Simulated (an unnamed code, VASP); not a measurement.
# Cross-check of PbSe2 between VASP and the unnamed code, part 2 of 2

Wanted: the spread between two codes on one cell, functional and k mesh. The cell is taken from a series of runs on this material, whose earlier steps may have relaxed, scaled, displaced or heated it; both programs get it as it stands.

VASP 6.6.1 and the unnamed code.

So far: Set-up; VASP: zone-centre phonons, LDA.

**3. The unnamed code: zone-centre phonons, LDA**

Level of this step: the unnamed code beside VASP: Kohn-Sham DFT, plane waves, LDA (unnamed code).

The unnamed code runs on its PAW soft_1 files.

The same cell, functional (in two slightly different forms), mesh and smearing now go to the unnamed code, which takes its cutoff from its data sets.

File input.yaml:

```yaml
crystal:
  lattice:
    - [3.7718299125, 0.0, 0.0]
    - [-1.8859149562, 3.2665005229, 0.0]
    - [0.0, 0.0, 30.46]
  atoms:
    - { symbol: Pb, position: [0.3333333333, 0.6666666667, 0.3282994091] }
    - { symbol: Se, position: [0.6666666667, 0.3333333333, 0.3875571503] }
    - { symbol: Se, position: [0.6666666667, 0.3333333333, 0.2690416678] }
  periodic: [true, true, false]
kpoints:
  mp_grid: { grid: [12, 12, 1] }
hamiltonian:
  xc: lda
  pseudopotentials: { kind: paw, paw: { folder: soft_1 }, xc_functional: pbe }
scf:
  occupations: { method: methfessel_paxton, width: 0.2 }
output:
  eigenvalues: true
phonons:
  method: dfpt
  qmesh: [3, 3, 1]
  temperatures: { t_max: 1000, t_step: 50 }
  qpath:
    path:
      - [0.0, 0.0, 0.0]
      - [0.5, 0.0, 0.0]
      - [0.33333333, 0.33333333, 0.0]
      - [0.0, 0.0, 0.0]
    npoints: 10
```

On the command line:

```console
$ dft run input.yaml --threads 4 --pin off --max-ram 16384MiB --backend cpu --events-out ev --progress --plain --runs-dir out
```

Numbers of over 12 decimals in the logs are rounded to 6 here.

Log:

```text
Warning: crystal.symmetry: narrowed to the stabiliser of the run's FFT grids — unitary ops 12 → 6. A phonons.method: dfpt run fills in the rows of the dynamical matrix that it does not solve by its symmetry operations, which is exact only for operations that map its FFT grids onto themselves: filled in by any other, the frequencies could depend on the order in which like atoms are typed, or, by more than the grids' own error, on where the crystal sits among the grids' points. Excluded: 6 operations. The run can therefore solve more perturbations, solve them on more k-points, or both, and cost more. [rest of the remark cut]
Engine: dft, aarch64-unknown-linux-gnu
Pseudopotentials: kind: paw
Pseudopotential: Pb, paw, valence charge 14, recommended cutoff 420 eV (normal), soft_1/Pb.paw
Pseudopotential: Se, paw, valence charge 16, recommended cutoff 420 eV (normal), soft_1/Se.paw
Functional definition: SPW92
  exchange = slater_x
  correlation = pw_c
Crystal: 3 atoms, lattice volume = 375.288 Å³
Basis set: ecut = 420 eV, 7373 PW (Γ), exchange–correlation on 54×54×432 points (8 copies of the dense FFT grid, shifted against one another)
Bands: 28, of which v1, the nominal top of the filled ones, is band 23 counted from 1 (22 counted from 0)
Symmetry: 12 space group operations
k-points: 19 of 144 (irreducible under 6 space group operations, time reversal used)
Non-local potential: Pb, projectors of the file, l = 0: 2, l = 1: 2, l = 2: 2, l = 3: 1
Non-local potential: Se, projectors of the file, l = 0: 2, l = 1: 2, l = 2: 3, l = 3: 1
PAW form: soft (Blöchl's): semilocal exchange-correlation on the pseudo side does not see the compensation charge
PAW frozen core: Pb, regenerated for the run's functional, and the local potential with it (the file was generated under x = pbe(κ = 0.804, μ = 0.219515), c = pbe(β = 0.066725))
PAW frozen core: Se, regenerated for the run's functional, and the local potential with it (the file was generated under x = pbe(κ = 0.804, μ = 0.219515), c = pbe(β = 0.066725))
PAW one-centre angular grid: Pb, 590 points (default); XC on 64 Gauss nodes
PAW one-centre angular grid: Se, 590 points (default); XC on 64 Gauss nodes
Initial density: superposition of atomic densities (neutral atoms: chi_scale 0, normalization atom)
Initial wavefunctions: pseudopotential atomic-orbital guess
Functional: x = slater, c = lda
iter 1 solved again at ethr=2.02e-3 eV; its pass at ethr=3.10e-3 eV (dr2=9.31e-1 eV) is discarded
SCF iter   1: F=—  HF=-22370.168851 eV  |F-HF|=—  |Δ(HF+E_count)|=         —  Δρ=1.18e-2  dr2=9.42e-1  ethr=2.02e-3  ⟨swp⟩=1.0  Hψ=4358  notcnv=0
preconditioner: auto → LDOS  [metal: Δε(μ)=0.035 eV  Ē_g=13.499 eV  σ=0.200 eV  W_gap=0.15  n_scr=18 (ndim 8)  ℏωp=9.8 eV  f_vac=0.756  D(μ)=1.99/eV (n_scr^D=8)  β→1.0]
SCF iter   2: F=—  HF=-22369.877501 eV  |F-HF|=—  |Δ(HF+E_count)|=   2.91e-1  S|Δr|=    0.00e0  Δρ=4.73e-3  dr2=6.24e-2  ethr=2.02e-3  ⟨swp⟩=3.9  Hψ=1079  notcnv=0
SCF iter   3: F=—  HF=-22369.865375 eV  |F-HF|=—  |Δ(HF+E_count)|=   1.21e-2  S|Δr|=    0.00e0  Δρ=9.99e-4  dr2=8.03e-3  ethr=1.36e-4  ⟨swp⟩=3.8  Hψ=1418  notcnv=0  defer=1
SCF iter   4: F=—  HF=-22369.862421 eV  |F-HF|=—  |Δ(HF+E_count)|=   2.95e-3  S|Δr|=    0.00e0  Δρ=3.66e-4  dr2=1.51e-3  ethr=1.75e-5  ⟨swp⟩=3.0  Hψ=1082  notcnv=0  defer=1
SCF iter   5: F=—  HF=-22369.862078 eV  |F-HF|=—  |Δ(HF+E_count)|=   3.43e-4  S|Δr|=    0.00e0  Δρ=8.20e-5  dr2=2.97e-5  ethr=3.28e-6  ⟨swp⟩=2.9  Hψ=805  notcnv=0  defer=1
SCF iter   6: F=—  HF=-22369.862082 eV  |F-HF|=—  |Δ(HF+E_count)|=   3.88e-6  S|Δr|=    0.00e0  Δρ=2.09e-5  dr2=3.22e-6  ethr=6.45e-8  ⟨swp⟩=3.1  Hψ=1198  notcnv=0  defer=1
SCF iter   7: F=—  HF=-22369.862133 eV  |F-HF|=—  |Δ(HF+E_count)|=   5.14e-5  S|Δr|=    0.00e0  Δρ=6.53e-6  dr2=1.42e-7  ethr=7.00e-9  ⟨swp⟩=3.0  Hψ=1093  notcnv=0  defer=2
SCF iter   8: F=—  HF=-22369.862133 eV  |F-HF|=—  |Δ(HF+E_count)|=   1.15e-7  S|Δr|=    0.00e0  Δρ=1.52e-6  dr2=1.07e-8  ethr=3.09e-10  ⟨swp⟩=3.5  Hψ=1302  notcnv=0  defer=2
SCF iter   9: F=—  HF=-22369.862133 eV  |F-HF|=—  |Δ(HF+E_count)|=   3.33e-9  S|Δr|=    0.00e0  Δρ=3.00e-7  dr2=3.29e-10  ethr=2.32e-11  ⟨swp⟩=2.9  Hψ=1090  notcnv=0  defer=2
SCF iter  10: F=—  HF=-22369.862133 eV  |F-HF|=—  |Δ(HF+E_count)|=   1.46e-9  S|Δr|=    0.00e0  Δρ=8.68e-8  dr2=2.82e-11  ethr=1.00e-12  ⟨swp⟩=3.5  Hψ=993  notcnv=0  defer=2
SCF iter  11: F=-22369.862133 eV  HF=-22369.862133 eV  |F-HF|=2.91e-11  |Δ(HF+E_count)|=  9.35e-10  S|Δr|=    0.00e0  Δρ=1.00e-8  dr2=2.28e-13  ethr=1.00e-12  ⟨swp⟩=14.7  Hψ=3891  notcnv=0
SCF 1 converged in 11 iterations: F = -22369.862133 eV  dr2 = 2.28e-13
  greatest PAW one-centre occupation: 1.000 electrons in one spin orbital (limit 2), on the Se atom at site 1 (counted from 0), in its partial waves of l = 2
phonons: the bands overlap, so this run is a metal and interpolates without the dipole-dipole term. If the crystal is really an insulator or semiconductor, its LO-TO splitting is missing
NSCF: frozen V_eff on 19 k-points
WARN: eigensolver did not converge in 19 slots of this pass, the one above among them; of largest residual over every band (k=18): 1 band(s) unlocked (lowest unlocked band 27, counted from 0; max residual 5.41e-2 eV among the unlocked bands, 5.41e-2 eV over every band); of lowest unlocked band (k=0): band 27
NSCF: frozen V_eff on 43 k-points
DFPT response loops at q = (0, 0, 0) (fractional): preconditioner auto → none (partly filled bands, converged f_vac=0.759); β = 0.50; Broyden in place of MSR1
NSCF: frozen V_eff on 156 k-points
DFPT response loops at q = (0, 0.333333, 0) (fractional): mixed as the last ones told, above
NSCF: frozen V_eff on 156 k-points
DFPT response loops at q = (0.333333, 0.333333, 0) (fractional): mixed as the last ones told, above
SCF converged after 11 iterations
Stability not checked: this state was not tested for a lower state beside it, because cold or Methfessel-Paxton smearing, or corrected tetrahedra, fill the levels in a way that the test cannot read (fill_not_monotonic; see scf.lower_state_search)
Free energy (F): -22369.862133 eV
Harris-Foulkes:  -22369.862133 eV  (|F-HF|=2.91e-11)
Internal energy: -22369.875273 eV  (E = F + TS)
E sigma→0 (E₀):  -22369.865418 eV
Entropy (-TS):   0.013140 eV (4.380 meV/atom)
Fermi energy:    -6.122866 eV
--- Per-component energies (eV) ---
  E_band       = -1473.308305
  E_kinetic    = 516.593484
  E_local      = -96479.840974  (includes V_loc(G=0)·N_el)
  E_nonlocal   = -388.085296
  E_hartree    = 47931.899926
  E_xc         = -370.712238
  E_vxc        = -316.156742  (∫ρ·V_xc dr)
  E_paw        = -14186.604273  (= ΣΔE_a)
  E_vpaw       = -669.617892  (= ΣTr[D̂ρ^β])
  E_aug_tail   = -0.000738  (compensation charges beyond the density's cutoff)
  E_ewald      = 40602.517739
  E_core_change = 4.357096  (= ΣΔE_core)
  E_smearing   = 0.013140  (= −TS)
  E_closure    = 0.000000  (closes the sum)
  Σ components = -22369.862133   (vs F -22369.862133, Δ=0.00e0)
--- Band table (eV; the first three rows and the last of 19) ---
  k-point 0: bands = [... 19 lower, -6.4033, -6.4033, -5.8503, -5.8503, -5.8323, -2.2886, -1.2388, -1.2388, ... 1 higher]
  k-point 1: bands = [... 19 lower, -7.1348, -6.5369, -6.2688, -5.8974, -5.3302, -1.8700 (-1.8700°), -1.7225 (-1.7225°), -1.1290, ... 1 higher]
  k-point 2: bands = [... 19 lower, -7.8758, -6.9960, -6.8657, -6.0210, -5.0780, -2.4091, -1.1620 (-1.1620°), -0.9229, ... 1 higher]
  k-point 18: bands = [... 19 lower, -9.4824, -9.1096, -8.0952, -6.3573, -5.8348, -3.7303, -0.3185, -0.2187, ... 1 higher]
  ° read free of the cell's end (the report's vacuum.weakly_bound_levels)
--- Phonons (Γ-DFPT): 6 representative perturbations + reference (Σ response iterations 25) ---
  ASR residual: 8.130e-5 → 0.000e0 eV/Å²; symmetrization residual: 3.465e-5 eV/Å²
  The last average, over the group as it would stand without the narrowing to the FFT grids, took up to 2.802e-6 eV/Å² of the zone centre's force constants
  ASR residual per site (eV/Å²): 8.13e-5 3.60e-5 3.12e-5
  Γ frequencies (cm⁻¹): -60.56 -60.56 0.00 0.00 0.00 110.36 110.36 141.55 166.40
--- Phonons (arbitrary-q DFPT): 3 irreducible q on the 3×3×1 mesh ---
  q = [0.0000, 0.0000, 0.0000] (star 1, of the zone-centre solve; hermiticity 1.05e-5, symmetrization 1.35e-10, taken by the last average 4.24e-7): -60.56 -60.56 -0.00 -0.00 -0.00 110.36 110.36 141.55 166.40
  q = [0.0000, 0.3333, 0.0000] (star 6, 9 solved perturbations on 78 of 144 k-point pairs; hermiticity 1.64e-5, symmetrization 7.46e-10, taken by the last average 1.33e-6): -28.19 -27.24 36.30 86.00 86.72 106.24 114.46 134.97 173.15
  q = [0.3333, 0.3333, 0.0000] (star 2, 6 solved perturbations in 327 linear systems a pass and spin channel, the states on 78 of 144 k-point pairs; hermiticity 3.62e-6, symmetrization 2.92e-6, taken by the last average 1.27e-6): -52.88 70.90 90.19 90.92 97.36 98.16 115.51 131.25 178.69
  sum rule: each row above includes the acoustic sum rule's correction from the zone centre's row sums; it moved no ω² by more than (0.35 cm⁻¹)²
  mesh force constants: q→R imaginary residual 0.00e0; ASR residual 8.130e-5 → 0.000e0 eV/Å²; symmetrization residual 3.553e-15 eV/Å²
  interpolated dispersion: 31 rows × 9 modes
  density of states and harmonic sums: on the 21×21×1 q-mesh, interpolated from the force constants of a 3×3×1 supercell (no non-analytic term)
  largest difference from the sums on the solved wave vectors: F 2.11e-1 eV, S 2.76e-4 and C_V 6.45e-5 eV/K
  zero-point energy: 0.047301 eV/cell   skipped modes (ω ≤ 0): 71, of them read as no rigid motion or as one in doubt: 68 (1.356e0 modes/cell left out, lowest -60.56 cm⁻¹)   left out of the sums: 1.51e-1 of the cell's modes: C_V's classical limit lies that fraction below 3 k_B per atom; for a crystal, a wire or a layer, F and S can be off by more, and a phonons.interpolated_qmesh denser along its periods is the remedy for the sampling
```

Run time: 8.2 min. Hardware: 4 threads of Arm Neoverse V1, shared host; peak memory 2.1 GiB.

In the SCF lines HF is the Harris–Foulkes energy and dr2 the Hartree energy of the density residual, in eV; the loop may stop once dr2 is under the threshold and the program's other checks hold. Hψ counts applications of the Hamiltonian.

**4. Differences**

Known differences besides the potentials themselves: the unnamed code cuts the interaction across the vacuum, VASP repeats the sheet without a dipole correction; VASP's run holds the zone centre alone; the data sets hold 46 valence electrons in the unnamed code (on its PAW soft_1 files) and 26 in VASP; the cutoff is 420 eV in the unnamed code and 500 eV in VASP; VASP's log shows a relativistic correction to its local exchange, the unnamed code's none. Total energies have different zeros and are not compared.

Both answers:

| quantity | unnamed code | VASP | difference |
| --- | --- | --- | --- |
| optical mode 1 to 2 (imaginary, printed as negative) (cm⁻¹) | -60.6 | -59.8 | -0.7 |
| optical mode 3 to 4 (cm⁻¹) | 110.4 | 111.0 | -0.57 % |
| optical mode 5 (cm⁻¹) | 141.6 | 143.1 | -1.10 % |
| optical mode 6 (cm⁻¹) | 166.4 | 168.1 | -1.04 % |

Modes are paired by rising frequency, not by their patterns, so a pair may set unlike modes beside each other; they are those without the splitting of longitudinal modes. Where the cell holds vacuum, a pressure given here is an average over it and none of the material.

**5. Summary of results**

| Item | Value |
| --- | --- |
| r.m.s. difference of the optical zone-centre modes, each program's sorted by frequency (zone-centre phonons, LDA) | 1.1 cm⁻¹ |
| difference in optical mode 5 (zone-centre phonons, LDA) | -1.1 % |

**Reading.** The r.m.s. difference of the optical zone-centre modes, each program's sorted by frequency is 1.1 cm⁻¹ (zone-centre phonons, LDA). The data sets hold unlike numbers of valence electrons (46 in the unnamed code and 26 in VASP), so part of the differences may come from the potentials. Among the rows given in per cent, the largest difference of the zone-centre phonons, LDA pair is in optical mode 5, -1.1 %. How closely two codes agree says nothing of how well the functional describes the real material.

[Lines on the potential files, build, host, timing and source positions are cut from VASP's logs without a mark.]

[Logs are printed without paths, hosts, clocks, repeated set-up lines and the standing remarks that a program may print on its own settings, such as how far it seeks lower states.]

[Hosts, paths, dates, database ids (printed as entryN), source tags and the programs' standing remarks are cut or masked in the printed files.]

[VASP runs that did not converge can be left out without a line of their own.]
